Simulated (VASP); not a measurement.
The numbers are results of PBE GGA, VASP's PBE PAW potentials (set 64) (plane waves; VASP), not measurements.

Input for VASP

**INCAR**
```
ALGO = Normal
EDIFF = 1E-7
EDIFFG = -0.01
ENCUT = 520
GGA = PE
IBRION = 2
ISIF = 4
ISMEAR = 0
LASPH = T
LCHARG = F
LMAXMIX = 4
LREAL = F
LWAVE = F
NELM = 100
NSW = 30
PREC = Accurate
SIGMA = 0.05
SYSTEM = ZrSe2
```

### POSCAR
```
ZrSe2
1
    1.9011286122    -3.2928515814     0.0000000000
    1.9011286122     3.2928515814     0.0000000000
    0.0000000000     0.0000000000     6.8133033583
Zr Se
1 2
Direct
  0.0000000000   0.0000000000   0.0000000000
  0.3333330000   0.6666670000   0.2322056582
  0.6666670000   0.3333330000   0.7677943418
```

KPOINTS:
```
Regular mesh
0
gamma
  8 8 4
```

POTCAR, in this order: Zr_sv Se (PBE.64 set). Program: vasp_std.

The run wrote:

File OSZICAR:
```
       N       E                     dE             d eps       ncg     rms          rms(c)
DAV:   1     0.177433481984E+03    0.17743E+03   -0.11539E+04  1120   0.134E+03
DAV:   2    -0.107199337161E+02   -0.18815E+03   -0.18596E+03  1480   0.301E+02
DAV:   3    -0.210726854445E+02   -0.10353E+02   -0.10337E+02  2008   0.667E+01
DAV:   4    -0.212893464481E+02   -0.21666E+00   -0.21661E+00  1528   0.861E+00
DAV:   5    -0.212934017003E+02   -0.40553E-02   -0.40551E-02  1776   0.976E-01    0.132E+01
DAV:   6    -0.196568374698E+02    0.16366E+01   -0.79061E+00  1336   0.146E+01    0.534E+00
DAV:   7    -0.196004546255E+02    0.56383E-01   -0.48654E-01  1472   0.421E+00    0.250E+00
DAV:   8    -0.195977315878E+02    0.27230E-02   -0.97912E-02  1512   0.197E+00    0.503E-01
DAV:   9    -0.195994284130E+02   -0.16968E-02   -0.91535E-03  1640   0.743E-01    0.231E-01
DAV:  10    -0.195997345734E+02   -0.30616E-03   -0.10967E-03  1664   0.268E-01    0.708E-02
DAV:  11    -0.195997555578E+02   -0.20984E-04   -0.63575E-05  1376   0.542E-02    0.243E-02
DAV:  12    -0.195997776466E+02   -0.22089E-04   -0.50722E-05  1352   0.436E-02    0.996E-03
DAV:  13    -0.195997812767E+02   -0.36300E-05   -0.31722E-06  1536   0.112E-02    0.292E-03
DAV:  14    -0.195997817153E+02   -0.43863E-06   -0.10493E-06  1504   0.692E-03    0.919E-04
DAV:  15    -0.195997817028E+02    0.12488E-07   -0.79582E-08  1096   0.178E-03
   1 F= -.19599782E+02 E0= -.19599782E+02  d E =-.195998E+02
```

File OUTCAR:
```
------------------------ aborting loop because EDIFF is reached ----------------------------------------
  FORCE on cell =-STRESS in cart. coord.  units (eV):
  Direction    XX          YY          ZZ          XY          YZ          ZX
  --------------------------------------------------------------------------------------
  Total       -0.0022181     -0.0022181      0.0297895      0.0000000      0.0000000      0.0000000
  in kB       -0.0416595     -0.0416595      0.5595024      0.0000000      0.0000000      0.0000000
  external PRESSURE =       0.1587278 kB  Pullay stress =       0.0000000 kB
  volume of cell :       85.30
      direct lattice vectors                 reciprocal lattice vectors
     1.901128612 -3.292851581  0.000000000     0.263001670 -0.151844074  0.000000000
     1.901128612  3.292851581  0.000000000     0.263001670  0.151844074  0.000000000
     0.000000000  0.000000000  6.813303358     0.000000000  0.000000000  0.146771683
  FREE ENERGIE OF THE ION-ELECTRON SYSTEM (eV)
  ---------------------------------------------------
  free  energy   TOTEN  =       -19.5997817028 eV

  energy  without entropy=      -19.5997817028  energy(sigma->0) =      -19.59978170

 reached required accuracy - stopping structural energy minimisation
```
(Selected blocks of OUTCAR.)

Without a dispersion term in the relaxation, distances and binding between the weakly bound layers, chains or molecules are unreliable, and so is what depends on them.

The compound is ZrSe2 in the 1T layered structure. It was relaxed first, which changed the volume by +13 %.
